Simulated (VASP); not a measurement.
Given:

```
WN
1.0
    0.00000     2.06500     2.06500
    2.06500     0.00000     2.06500
    2.06500     2.06500     0.00000
N W
1 1
Direct
  0.50000   0.50000   0.50000
  0.00000   0.00000   0.00000
```

Method: LDA (Ceperley-Alder, Perdew-Zunger), VASP's LDA PAW potentials (set 64) (plane waves; VASP 6.6.1). Settings: 400 eV cut-off, 7×7×7 Γ-centred mesh, Fermi-Dirac smearing of 0.14 eV, potentials N W_sv.

At this cut-off the stress carries a Pulay error, which pulls relaxed volumes low. Unless said otherwise, spin-orbit coupling is left out, though it shifts the bands of the heavy elements here.

Question: Predict the energy per atom (σ→0), pressure, band gap (on the k-mesh) with the smallest direct gap where there is one.

Answer: 
band gap (on the k-mesh): none (metal, semimetal or under 0.01 eV)
energy per atom (σ→0): -11.358 eV/atom
pressure: 58.54 GPa

The absolute energy has meaning only against runs of the same code, potentials and settings.

The structure comes from a measured WN entry (Fm-3m) of the Crystallography Open Database, whose conditions weren't checked. The cell was not relaxed at this level. The k-mesh is coarse (spacing up to 0.38 per Å, 2π included), so the numbers may not be converged in it. The electron count is odd and the run is not spin-polarised, which forces a metal. VASP warned that the highest band is occupied, so more bands are needed.
